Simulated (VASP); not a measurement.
A run of VASP 6.6.1:

The input INCAR:

```
SYSTEM = AlTe2
PREC     = Accurate       ! precision mode
ENCUT    = 600            ! plane-wave cutoff, eV
EDIFF    = 1E-6           ! SCF threshold, eV
ISMEAR   = 0              ! smearing method
SIGMA    = 0.1            ! smearing width, eV
LREAL    = .FALSE.        ! projectors in reciprocal space
LASPH    = .TRUE.         ! aspherical terms in the spheres
NELM     = 80             ! most SCF steps
ALGO     = Fast           ! electronic algorithm
ISIF     = 3              ! what is computed and relaxed
LWAVE    = .FALSE.        ! write WAVECAR
LCHARG   = .FALSE.        ! write CHGCAR
GGA      = PE             ! functional
IBRION   = 2              ! ionic algorithm
NSW      = 100            ! ionic steps
EDIFFG   = -0.01          ! ionic threshold
```

KPOINTS

```
Automatic mesh
0
G
  10 10 12
  0 0 0
```

Contents of POSCAR:

```
AlTe2
1.0
    4.7132291902      0.0000000000      0.0000000000
    0.0000000000      4.7132291902      0.0000000000
    0.0000000000      0.0000000000      3.9025045419
Al Te
1 2
Direct
    0.5000000000      0.5000000000      0.5000000000
    0.0000000000      0.5000000000      0.0000000000
    0.5000000000      0.0000000000      0.0000000000
```

Potentials or basis: VASP PAW PBE potentials, release 64 (Al, Te).

The run is started by

```console
$ cat potpaw_PBE.64/Al/POTCAR potpaw_PBE.64/Te/POTCAR > POTCAR
$ mpirun -np 1 vasp_std > vasp.out
```

Hardware: 1 thread of Intel(R) Xeon(R) Platinum 8488C (Sapphire Rapids), with other jobs on the host.

**Question.** How long does it take, and how much memory?

**Answer.** Run time: 3.1 min on 1 thread of Intel(R) Xeon(R) Platinum 8488C (Sapphire Rapids), on a shared host, peak memory 0.36 GiB. Counts: scf iterations 28, k points 147, ion steps 4.
